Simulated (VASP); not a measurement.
Level of theory: HSE06 screened hybrid, VASP's PBE PAW potentials (set 64) (plane waves; VASP).

VASP input:

**POSCAR**
```
F2
1
   12.0000000000     0.0000000000     0.0000000000
    0.0000000000    12.5000000000     0.0000000000
    0.0000000000     0.0000000000    13.0000000000
F
2
Direct
  0.5000000000   0.5000000000   0.5547734123
  0.5000000000   0.5000000000   0.4452265877
```

INCAR:
```
SYSTEM  =  F2
PREC  =  Normal; ENCUT  =  450; LREAL  =  Auto
LASPH  =  .True.; ISYM  =  3; SYMPREC  =  1E-4
EDIFF  =  1E-5; NELM  =  50; NELMIN  =  4
ALGO  =  Normal
ISMEAR  =  0; SIGMA  =  0.05
GGA  =  PE; LHFCALC  =  .True.; AEXX  =  0.25
HFSCREEN  =  0.2; PRECFOCK  =  Fast
ISIF  =  0
LWAVE  =  .False.; LCHARG  =  .False.; LVHAR  =  .True.
```

KPOINTS:
```
kpoints
0
G
  1 1 1
```

POTCAR, in this order: F (PBE.64 set). Program: vasp_gam. Read from the step before: WAVECAR.

Output

### OSZICAR
```
       N       E                     dE             d eps       ncg     rms          rms(c)
DAV:   1    -0.649167572000E+01   -0.64917E+01   -0.44844E-01    22   0.741E+00    0.377E-01
DAV:   2    -0.649524697276E+01   -0.35713E-02   -0.17733E-02    33   0.102E+00    0.274E-01
DAV:   3    -0.649425089068E+01    0.99608E-03   -0.48568E-04    36   0.181E-01    0.166E-01
DAV:   4    -0.649388889952E+01    0.36199E-03   -0.24944E-04    30   0.130E-01    0.986E-02
DAV:   5    -0.649377746899E+01    0.11143E-03   -0.56542E-05    22   0.688E-02    0.577E-02
DAV:   6    -0.649374771860E+01    0.29750E-04   -0.12565E-05    14   0.366E-02    0.338E-02
DAV:   7    -0.649374727768E+01    0.44093E-06   -0.68468E-06    14   0.255E-02
   1 F= -.64937473E+01 E0= -.64937473E+01  d E =-.484769E-11
```

### OUTCAR
```
------------------------ aborting loop because EDIFF is reached ----------------------------------------
  volume of cell :     1950.00
      direct lattice vectors                 reciprocal lattice vectors
    12.000000000  0.000000000  0.000000000     0.083333333  0.000000000  0.000000000
     0.000000000 12.500000000  0.000000000     0.000000000  0.080000000  0.000000000
     0.000000000  0.000000000 13.000000000     0.000000000  0.000000000  0.076923077
 POSITION                                       TOTAL-FORCE (eV/Angst)
 -----------------------------------------------------------------------------------
      6.00000      6.25000      7.21205         0.000000      0.000000     -1.279282
      6.00000      6.25000      5.78795         0.000000      0.000000      1.279282
 -----------------------------------------------------------------------------------
    total drift:                                0.000000     -0.000000      0.000002
  FREE ENERGIE OF THE ION-ELECTRON SYSTEM (eV)
  ---------------------------------------------------
  free  energy   TOTEN  =        -6.4937472777 eV

  energy  without entropy=       -6.4937472777  energy(sigma->0) =       -6.49374728

  exchange ACFDT corr.  =         0.00000000  see jH, gK, PRB 81, 115126
```
(Selected blocks of OUTCAR.)

The cell is a molecule in a box. The bond length comes from a PBE relaxation, so forces remain under HSE06.
